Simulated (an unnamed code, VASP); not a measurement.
## Cross-check of AlGaN2 between VASP and the unnamed code

Aim: how closely do two programs agree when they are given the same cell, functional and k mesh? Of the first pair: The structure shown is the start of the unnamed-code relaxation below; VASP solves that cell, so the two are compared at the walk's first step.

Calculated with the unnamed code; plane waves, with VASP 6.6.1 beside it; LDA.

### Step 1. The structure

The cell holds 16 atoms: 4 Al, 8 N and 4 Ga. Its edges and angles: a = 3.187 Å, b = 3.187 Å, c = 17.444 Å, α = 90.0°, β = 90.0°, γ = 90.0°. It derives from AlN and GaN. As first built, before any earlier steps moved the atoms or strained the cell (in the runner's words): kind superlattice; a AlN; b GaN; planes_each 8; in_plane_lattice_ang 4.507; series ['offset AlN GaN', 4.507, 'in-plane lattice (Å)']. The structure's axis is c.

Coordinates:

```
Al N Ga
1.0
     3.18693    0.00000    0.00000
     0.00000    3.18693    0.00000
     0.00000    0.00000   17.44415
Al N Ga
4 8 4
Direct
  0.00000 0.00000 0.00000
  0.50000 0.50000 0.12082
  0.00000 0.00000 0.24163
  0.50000 0.50000 0.36245
  0.50000 0.00000 0.06041
  0.00000 0.50000 0.18122
  0.50000 0.00000 0.30204
  0.00000 0.50000 0.42286
  0.50000 0.00000 0.54786
  0.00000 0.50000 0.67704
  0.50000 0.00000 0.80622
  0.00000 0.50000 0.93541
  0.00000 0.00000 0.48326
  0.50000 0.50000 0.61245
  0.00000 0.00000 0.74163
  0.50000 0.50000 0.87082
```

### Step 2. The unnamed code: relaxation, LDA

The unnamed code runs on its default PAW (the set named soft_2) files.

The two programs are compared at the cell with which this relaxation starts, whose forces are those of its first step.

input.yaml

```yaml
crystal:
  lattice:
    - [3.1869311219, 0.0, 0.0]
    - [0.0, 3.1869311219, 0.0]
    - [0.0, 0.0, 17.4441456576]
  atoms:
    - { symbol: Al, position: [0.0, 0.0, 0.0] }
    - { symbol: "N", position: [0.5, 0.0, 0.0604081119] }
    - { symbol: Al, position: [0.5, 0.5, 0.1208162239] }
    - { symbol: "N", position: [0.0, 0.5, 0.1812243358] }
    - { symbol: Al, position: [0.0, 0.0, 0.2416324477] }
    - { symbol: "N", position: [0.5, 0.0, 0.3020405597] }
    - { symbol: Al, position: [0.5, 0.5, 0.3624486716] }
    - { symbol: "N", position: [0.0, 0.5, 0.4228567835] }
    - { symbol: Ga, position: [0.0, 0.0, 0.4832648955] }
    - { symbol: "N", position: [0.5, 0.0, 0.5478567835] }
    - { symbol: Ga, position: [0.5, 0.5, 0.6124486716] }
    - { symbol: "N", position: [0.0, 0.5, 0.6770405597] }
    - { symbol: Ga, position: [0.0, 0.0, 0.7416324477] }
    - { symbol: "N", position: [0.5, 0.0, 0.8062243358] }
    - { symbol: Ga, position: [0.5, 0.5, 0.8708162239] }
    - { symbol: "N", position: [0.0, 0.5, 0.9354081119] }
kpoints:
  mp_grid: { grid: [8, 8, 2] }
scf:
  occupations: { method: fermi_dirac, width: 0.02 }
  n_extra_bands: 16
hamiltonian:
  xc: lda
  pseudopotentials: { kind: paw }
output:
  forces: true
relax:
  f_tol: 0.03
  max_steps: 40
  cell: { fix: [a, b, angles] }
```

Command:

```sh
> dft run input.yaml --threads 3 --pin off --max-ram 8192MiB --backend cpu --events-out ev --progress --plain --runs-dir out
```

Numbers of over 12 decimals in the logs are rounded to 6 here.

The program printed:

```text
scf.n_extra_bands = 16 over 52 filled bands (N_el = 104.0): the run solves 68 bands
Engine: dft, x86_64-unknown-linux-gnu
Pseudopotentials: kind: paw
Pseudopotential: Al, paw, valence charge 3, recommended cutoff 420 eV (normal), Al.paw
Pseudopotential: N, paw, valence charge 5, recommended cutoff 420 eV (normal), N.paw
Pseudopotential: Ga, paw, valence charge 13, recommended cutoff 420 eV (normal), Ga.paw
Functional definition: SPW92
  exchange = slater_x
  correlation = pw_c
Crystal: 16 atoms, lattice volume = 177.172 Å³
Basis set: ecut = 420 eV, 3499 PW (Γ)
Bands: 68, of which v1, the nominal top of the filled ones, is band 52 counted from 1 (51 counted from 0)
Symmetry: 4 space group operations
Space group: Pmm2 (ITA 25), of the structure as read, at distance tolerance 5.6e-5 Å
k-points: 50 of 128
Non-local potential: Al, projectors of the file, l = 0: 2, l = 1: 2, l = 2: 1
Non-local potential: N, projectors of the file, l = 0: 2, l = 1: 2, l = 2: 1
Non-local potential: Ga, projectors of the file, l = 0: 2, l = 1: 2, l = 2: 3, l = 3: 1
PAW form: soft (Blöchl's): semilocal exchange-correlation on the pseudo side does not see the compensation charge
PAW frozen core: Al, regenerated for the run's functional, and the local potential with it (the file was generated under x = pbe(κ = 0.804, μ = 0.219515), c = pbe(β = 0.066725))
PAW frozen core: N, regenerated for the run's functional, and the local potential with it (the file was generated under x = pbe(κ = 0.804, μ = 0.219515), c = pbe(β = 0.066725))
PAW frozen core: Ga, regenerated for the run's functional, and the local potential with it (the file was generated under x = pbe(κ = 0.804, μ = 0.219515), c = pbe(β = 0.066725))
PAW one-centre angular grid: Al, 110 points (default); XC on 64 Gauss nodes
PAW one-centre angular grid: N, 110 points (default); XC on 64 Gauss nodes
PAW one-centre angular grid: Ga, 590 points (default); XC on 64 Gauss nodes
Initial density: superposition of atomic densities (neutral atoms: chi_scale 0, normalization atom), corrected by the library's trained network
Initial wavefunctions: pseudopotential atomic-orbital guess
Functional: x = slater, c = lda
SCF iter   1: F=—  HF=-19887.325067 eV  |F-HF|=—  |Δ(HF+E_count)|=         —  Δρ=1.11e-2  dr2=2.74e-1  ethr=1.77e-3  ⟨swp⟩=6.5  Hψ=14060  notcnv=0  defer=114
preconditioner: auto → Resta (q_TF=auto, 2.496 Å⁻¹)  ε∞=4.4  [insulator: Δε(μ)=2.370 eV  Ē_g=15.415 eV  σ=0.020 eV  W_gap=1.00  n_scr=48 (ndim 8)  ℏωp=28.4 eV  f_vac=0.000  D(μ)=0.00/eV (n_scr^D=0)  ε∞_Penn≈4.4]
SCF iter   2: F=—  HF=-19887.263312 eV  |F-HF|=—  |Δ(HF+E_count)|=   6.18e-2  Δρ=4.46e-3  dr2=6.31e-2  ethr=2.63e-4  ⟨swp⟩=2.1  Hψ=4459  notcnv=0  defer=445
SCF iter   3: F=—  HF=-19887.248834 eV  |F-HF|=—  |Δ(HF+E_count)|=   1.45e-2  Δρ=1.33e-3  dr2=7.90e-3  ethr=6.07e-5  ⟨swp⟩=2.0  Hψ=4511  notcnv=0  defer=445
SCF iter   4: F=—  HF=-19887.247261 eV  |F-HF|=—  |Δ(HF+E_count)|=   1.57e-3  Δρ=5.32e-4  dr2=2.42e-3  ethr=7.60e-6  ⟨swp⟩=2.0  Hψ=5795  notcnv=0  defer=445
SCF iter   5: F=—  HF=-19887.246561 eV  |F-HF|=—  |Δ(HF+E_count)|=   7.00e-4  Δρ=2.77e-4  dr2=3.05e-4  ethr=2.32e-6  ⟨swp⟩=2.0  Hψ=5553  notcnv=0  defer=445
SCF iter   6: F=—  HF=-19887.246479 eV  |F-HF|=—  |Δ(HF+E_count)|=   8.19e-5  Δρ=5.63e-5  dr2=9.29e-6  ethr=2.93e-7  ⟨swp⟩=1.9  Hψ=3603  notcnv=0  defer=433
SCF iter   7: F=—  HF=-19887.246511 eV  |F-HF|=—  |Δ(HF+E_count)|=   3.21e-5  Δρ=1.51e-5  dr2=2.99e-7  ethr=8.93e-9  ⟨swp⟩=2.0  Hψ=5699  notcnv=0  defer=433
SCF iter   8: F=—  HF=-19887.246511 eV  |F-HF|=—  |Δ(HF+E_count)|=   1.65e-8  Δρ=8.95e-6  dr2=8.15e-8  ethr=9.62e-11  ⟨swp⟩=4.1  Hψ=11401  notcnv=0
SCF iter   9: F=-19887.246511 eV  HF=-19887.246511 eV  |F-HF|=4.26e-9  |Δ(HF+E_count)|=   9.39e-8  Δρ=1.92e-6  dr2=6.77e-9  ethr=7.84e-11  ⟨swp⟩=4.0  Hψ=11233  notcnv=0
SCF 1 converged in 9 iterations: F = -19887.246511 eV  dr2 = 6.77e-9
  greatest PAW one-centre occupation: 0.996 electrons in one spin orbital (limit 2), on the Ga atom at site 8 (counted from 0), in its partial waves of l = 2
relax step   1: F+E_penalty+E_count = -19887.24651121 eV  Δ(F+E_penalty+E_count) = +0.000e0 eV  max|allowed force component| = 1.058e0 eV/Å  Δτ_max = 0.0000 Å  P = -7.589 GPa  Ω = 177.172 Å³  fix = [a, b, alpha, beta, gamma]  reactions: a -8.938, b -8.583 GPa  (9 SCF iters, dr2 threshold 1.00e-7 eV, accepted)
[...]
relax step   5: F+E_penalty+E_count = -19887.38939219 eV  Δ(F+E_penalty+E_count) = -6.989e-4 eV  max|allowed force component| = 1.170e-3 eV/Å  Δτ_max = 0.0013 Å  P = -3.911 GPa  Ω = 173.391 Å³  energy of the carried Pulay correction = +5.917e-4 eV  fix = [a, b, alpha, beta, gamma]  reactions: a -5.867, b -5.867 GPa  (6 SCF iters, dr2 threshold 1.02e-7 eV, accepted)
[...]
relax step   6: F+E_penalty+E_count = -19887.38865532 eV  Δ(F+E_penalty+E_count) = +7.369e-4 eV  max|allowed force component| = 1.175e-3 eV/Å  Δτ_max = 0.0000 Å  P = -3.915 GPa  Ω = 173.391 Å³  fix = [a, b, alpha, beta, gamma]  reactions: a -5.869, b -5.868 GPa  stress off target by 6.79e-3 GPa on what of the cell is left free  SCF on the basis re-selected at this cell (its energy is not comparable with the rows above)  (8 SCF iters)
basis re-selected at this cell: Δ(F+E_penalty+E_count) = +7.369e-4 eV, ΔP = -0.003 GPa vs the last step (what re-selecting the basis moved, of the pressure what is left beyond the Pulay correction that the steps carried, after the strain that the cell walked since its last selection, with what the two solves' SCF thresholds leave and, on support functions, any second-order correction that the steps lacked; it is no m [...]
SCF converged after 8 iterations
Free energy (F): -19887.388655 eV
Harris-Foulkes:  -19887.388655 eV  (|F-HF|=7.28e-12)
Internal energy: -19887.388655 eV  (E = F + TS)
E sigma→0 (E₀):  -19887.388655 eV
Fermi energy:    9.643715 eV
--- Per-component energies (eV) ---
  E_band       = -19.880633
  E_kinetic    = 1623.129972
  E_local      = -17746.288026  (includes V_loc(G=0)·N_el)
  E_nonlocal   = 2139.937493
  E_hartree    = 8395.938190
  E_xc         = -913.728421
  E_vxc        = -967.167137  (∫ρ·V_xc dr)
  E_paw        = -10387.517642  (= ΣΔE_a)
  E_vpaw       = -1861.369805  (= ΣTr[D̂ρ^β])
  E_aug_tail   = 0.000486  (compensation charges beyond the density's cutoff)
  E_ewald      = -3006.637847
  E_core_change = 7.777138  (= ΣΔE_core)
  E_smearing   = -0.000000  (= −TS)
  E_closure    = 0.000000  (closes the sum)
  Σ components = -19887.388655   (vs F -19887.388655, Δ=0.00e0)
--- Forces (eV/Å), atoms counted from 1 ---
  atom   1  Al     0.00000000     0.00000000     0.00007140
  atom   2  N     -0.00000000     0.00000000    -0.00073416
  atom   3  Al     0.00000000     0.00000000     0.00014804
  atom   4  N     -0.00000000     0.00000000    -0.00010769
  atom   5  Al    -0.00000000     0.00000000    -0.00039122
  atom   6  N      0.00000000     0.00000000     0.00061892
  atom   7  Al     0.00000000     0.00000000     0.00004391
  atom   8  N     -0.00000000     0.00000000    -0.00075966
  atom   9  Ga     0.00000000     0.00000000     0.00112196
  atom  10  N     -0.00000000     0.00000000    -0.00103398
  atom  11  Ga     0.00000000     0.00000000     0.00002214
  atom  12  N      0.00000000     0.00000000     0.00010247
  atom  13  Ga     0.00000000     0.00000000     0.00013422
  atom  14  N      0.00000000     0.00000000     0.00117506
  atom  15  Ga    -0.00000000     0.00000000    -0.00102949
  atom  16  N      0.00000000     0.00000000     0.00061814
  max |Σ_I F_I| component: 5.30e-8 eV/Å
--- Stress (GPa, compression-positive) ---
       -5.868646       0.000000      -0.000000
        0.000000      -5.868469       0.000000
       -0.000000       0.000000      -0.006794
  P = ⅓ Tr σ = -3.9146 GPa (-39.146 kbar)
--- Relaxed structure (4 steps of the walk, 4 accepted, 2 SCFs on fresh bases) ---
  F+E_penalty+E_count = -19887.38865532 eV   max|allowed force component| = 1.175e-3 eV/Å   (the final SCF, on the basis selected at the relaxed cell)
  cell:  # Å, volume = 173.3913 Å³
    - [3.1869311219, 0.0, 0.0]
    - [0.0, 3.1869311219, 0.0]
    - [0.0, 0.0, 17.071905]
  atoms:
    - { symbol: Al, position: [0.0, 0.0, -0.00259238] }
    - { symbol: N, position: [0.500000, 0.0, 0.057876] }
    - { symbol: Al, position: [0.500000, 0.500000, 0.118504] }
    - { symbol: N, position: [0.0, 0.500000, 0.179135] }
    - { symbol: Al, position: [0.0, 0.0, 0.239765] }
    - { symbol: N, position: [0.500000, 0.0, 0.300392] }
    - { symbol: Al, position: [0.500000, 0.500000, 0.360859] }
    - { symbol: N, position: [0.0, 0.500000, 0.420812] }
    - { symbol: Ga, position: [0.0, 0.0, 0.485773] }
    - { symbol: N, position: [0.500000, 0.0, 0.550356] }
    - { symbol: Ga, position: [0.500000, 0.500000, 0.614735] }
    - { symbol: N, position: [0.0, 0.500000, 0.679130] }
    - { symbol: Ga, position: [0.0, 0.0, 0.743526] }
    - { symbol: N, position: [0.500000, 0.0, 0.807906] }
    - { symbol: Ga, position: [0.500000, 0.500000, 0.872489] }
    - { symbol: N, position: [0.0, 0.500000, 0.937453] }
```

It took 72 s on 3 threads of Intel Xeon at 2.80GHz (Skylake/Cascade Lake), shared host; peak memory 0.8 GiB.

Reading the cycles: dr2 is the Hartree energy of the density residual (eV), the measure of convergence; HF is the Harris–Foulkes estimate of the energy, which meets the free energy F at convergence.

(Continued in part 2 of 2.)

[Lines on the potential files, build, host, timing and source positions are cut from VASP's logs without a mark.]

[Logs are printed without paths, hosts, clocks, repeated set-up lines and the standing remarks that a program may print on its own settings, such as how far it seeks lower states.]

[Hosts, paths, dates, database ids (printed as entryN), source tags and the programs' standing remarks are cut or masked in the printed files.]

[VASP runs that did not converge can be left out without a line of their own.]
